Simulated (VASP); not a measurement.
Level of theory: PBE GGA + U (Dudarev), VASP's PBE PAW potentials (set 64) (plane waves; VASP 6.6.1).

VASP input:

File KPOINTS:
```
Automatic mesh
0
Gamma
11 11 1
0 0 0
```

### POSCAR
```
HfS2
1
    3.6051180000     0.0000000000     0.0000000000
   -1.8025600000     3.1221240000     0.0000000000
    0.0000000000     0.0000000000    16.9379160000
Hf S
1 2
Direct
  0.0000000000   0.0000000000   0.5000000000
  0.3333330000   0.6666670000   0.5867260000
  0.6666670000   0.3333330000   0.4132740000
```

INCAR:
```
SYSTEM = HfS2
PREC = Accurate
ENCUT = 300
EDIFF = 1E-6
NELM = 100
ALGO = Normal
LREAL = .FALSE.
LASPH = .TRUE.
ISMEAR = -1
SIGMA = 0.1
GGA = PE
LMAXMIX = 6
LWAVE = .FALSE.
LCHARG = .FALSE.
ISIF = 2
LDAU = .TRUE.
LDAUTYPE = 2
LDAUL = 2 -1
LDAUU = 2.0 0
LDAUJ = 0 0
```

POTCAR, in this order: Hf_pv S (PBE.64 set). Program: vasp_std.

### Question
What will the output report for the number of irreducible k-points (NKPTS), largest plane-wave count, number of space-group operations, FFT grid (NGX, NGY, NGZ)?

### Answer

The number of irreducible k-points (NKPTS) comes out as 16 and the largest plane-wave count comes out as 2269. The number of space-group operations is 12 and the FFT grid (NGX, NGY, NGZ) is 20 × 20 × 96.

The cell is a sheet with vacuum, built from a generated structure.
